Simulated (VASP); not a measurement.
Write the native input for VASP 6.6.1 that does the following.

| Item | Value |
| --- | --- |
| Task | single point |
| Functional | PBE |
| Potentials or basis | VASP PAW PBE potentials, release 64 (Pb_d, Se, Sn_d, Te) |
| Cutoff | 520 eV |
| k mesh | 6 × 6 × 2 |
| Occupations | gaussian, width 0.05 eV |
| Spin | no spin polarisation |
| Dipole correction | no |
| Further INCAR settings | ALGO = Fast; EDIFF = 1e-07; NBANDS = 50 |

The structure of SnTePbSe (an interface model) (m.n1) lies in POSCAR:

```
SnTePbSe
1.0
    4.4647380387      0.0000000000      0.0000000000
    0.0000000000      4.4647380387      0.0000000000
    0.0000000000      0.0000000000     12.6179029695
Pb Se Sn Te
2 2 2 2
Direct
    0.0000000000      0.0000000000      0.0000000000
    0.5000000000      0.5000000000      0.2457130430
    0.5000000000      0.5000000000      0.0000000000
    0.0000000000      0.0000000000      0.2457130430
    0.0000000000      0.0000000000      0.4914260860
    0.5000000000      0.5000000000      0.7457130430
    0.5000000000      0.5000000000      0.4914260860
    0.0000000000      0.0000000000      0.7457130430
```

These files were run (other wordings do the same):

INCAR

```
PREC = Accurate
ENCUT = 520
EDIFF = 1E-7
ISMEAR = 0
SIGMA = 0.05
LREAL = False
LASPH = True
NELM = 100
ALGO = Fast
ISIF = 2
LWAVE = False
LCHARG = False
GGA = PE
NBANDS = 50
```

KPOINTS

```
Automatic mesh
0
Gamma
  6 6 2
```

Potentials or basis: VASP PAW PBE potentials, release 64 (Pb_d, Se, Sn_d, Te).

Launch:

```bash
$ cat potpaw_PBE.64/Pb_d/POTCAR potpaw_PBE.64/Se/POTCAR potpaw_PBE.64/Sn_d/POTCAR potpaw_PBE.64/Te/POTCAR > POTCAR
$ mpirun -np 1 vasp_std > vasp.out
```

It gave:

```
Pressure               : 0.2 GPa
Largest force          : 0.478 eV/Å
Band gap on the k mesh : 0.15 eV, direct
```

Caveat: spin-orbit coupling is left out, which as a rule narrows the gap of such compounds by several tenths of an eV.

Run time: 3.8 min on 1 thread of Intel(R) Xeon(R) 6975P-C (Granite Rapids), on a shared host, peak memory 0.5 GiB.
